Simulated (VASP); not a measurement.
All values below come from PBEsol GGA, VASP's PBE PAW potentials (set 64) (plane waves; VASP).

Input for VASP

### INCAR
```
# general
SYSTEM  = Na2S
PREC    = Accurate
ENCUT   = 400
LREAL   = .False.
LASPH   = .True.
NBANDS  = 42

# electronic loop
EDIFF   = 1E-7
NELM    = 100
ALGO    = Normal

# smearing
ISMEAR  = 0
SIGMA   = 0.01

# functional
GGA     = PS

# output
LWAVE   = .False.
LCHARG  = .False.
NEDOS   = 1001

# other
LOPTICS = .True.
CSHIFT  = 0.1
```

### KPOINTS
```
Regular mesh
0
Gamma
 8 8 8
0 0 0
```

**POSCAR**
```
Na2S
1
    0.0000000000     3.2494931774     3.2494931774
    3.2494931774     0.0000000000     3.2494931774
    3.2494931774     3.2494931774    -0.0000000000
Na S
2 1
Direct
  0.2500000000   0.2500000000   0.2500000000
  0.7500000000   0.7500000000   0.7500000000
  0.0000000000   1.0000000000   0.0000000000
```

POTCAR, in this order: Na_pv S (PBE.64 set). Program: vasp_std.

Output

### OSZICAR
```
       N       E                     dE             d eps       ncg     rms          rms(c)
DAV:   1     0.181326897021E+03    0.18133E+03   -0.66315E+03  2584   0.417E+02
DAV:   2     0.594318290254E+01   -0.17538E+03   -0.16061E+03  2532   0.175E+02
DAV:   3    -0.108455677644E+02   -0.16789E+02   -0.16559E+02  2910   0.487E+01
DAV:   4    -0.111512951009E+02   -0.30573E+00   -0.30538E+00  2918   0.706E+00
DAV:   5    -0.111536478241E+02   -0.23527E-02   -0.23526E-02  2870   0.622E-01    0.341E+00
DAV:   6    -0.104230548932E+02    0.73059E+00   -0.58585E-01  3886   0.245E+00    0.248E+00
DAV:   7    -0.103712073589E+02    0.51848E-01   -0.14017E-01  3112   0.889E-01    0.162E+00
DAV:   8    -0.103721279569E+02   -0.92060E-03   -0.14844E-02  2706   0.430E-01    0.486E-01
DAV:   9    -0.103715781165E+02    0.54984E-03   -0.19884E-03  3596   0.160E-01    0.178E-01
DAV:  10    -0.103722050131E+02   -0.62690E-03   -0.44648E-04  2688   0.487E-02    0.126E-01
DAV:  11    -0.103722012877E+02    0.37254E-05   -0.30755E-05  2930   0.200E-02    0.198E-02
DAV:  12    -0.103722093450E+02   -0.80574E-05   -0.80293E-06  2700   0.811E-03    0.239E-02
DAV:  13    -0.103722093141E+02    0.30935E-07   -0.78253E-07  2892   0.294E-03
   1 F= -.10372209E+02 E0= -.10372209E+02  d E =-.405527E-31
 imaginary and real dielectric function
```

**OUTCAR**
```
------------------------ aborting loop because EDIFF is reached ----------------------------------------
  FORCE on cell =-STRESS in cart. coord.  units (eV):
  Direction    XX          YY          ZZ          XY          YZ          ZX
  --------------------------------------------------------------------------------------
  Total       -0.0557443     -0.0557443     -0.0557443      0.0000000      0.0000000     -0.0000000
  in kB       -1.3014702     -1.3014702     -1.3014702      0.0000000      0.0000000     -0.0000000
  external PRESSURE =      -1.3014702 kB  Pullay stress =       0.0000000 kB
  volume of cell :       68.62
      direct lattice vectors                 reciprocal lattice vectors
     0.000000000  3.249493177  3.249493177    -0.153870149  0.153870149  0.153870149
     3.249493177  0.000000000  3.249493177     0.153870149 -0.153870149  0.153870149
     3.249493177  3.249493177  0.000000000     0.153870149  0.153870149 -0.153870149
 POSITION                                       TOTAL-FORCE (eV/Angst)
 -----------------------------------------------------------------------------------
      1.62475      1.62475      1.62475        -0.000000     -0.000000     -0.000000
      4.87424      4.87424      4.87424         0.000000      0.000000     -0.000000
      0.00000      0.00000      0.00000         0.000000      0.000000      0.000000
 -----------------------------------------------------------------------------------
    total drift:                                0.000000     -0.000000      0.000000
  FREE ENERGIE OF THE ION-ELECTRON SYSTEM (eV)
  ---------------------------------------------------
  free  energy   TOTEN  =       -10.3722093141 eV

  energy  without entropy=      -10.3722093141  energy(sigma->0) =      -10.37220931

 plasma frequency squared (from intraband transitions) (eV^2)
  --------------------------------------------------------------------------------------
       0.000       0.000       0.000
       0.000       0.000       0.000
       0.000       0.000       0.000

 plasma frequency squared (from interband transitions, int dw w eps(2)(w)) (eV^2)
  --------------------------------------------------------------------------------------
     196.510       0.000       0.000       0.000      -0.000      -0.000
       0.000      -0.000     196.510       0.000      -0.000       0.000
      -0.000       0.000      -0.000      -0.000     196.510       0.000
```
(Selected blocks of OUTCAR.)

The dielectric response may not be converged in the k-mesh; for small gaps it tends to come out too large.

The compound is Na2S in the antifluorite structure. It was relaxed first.
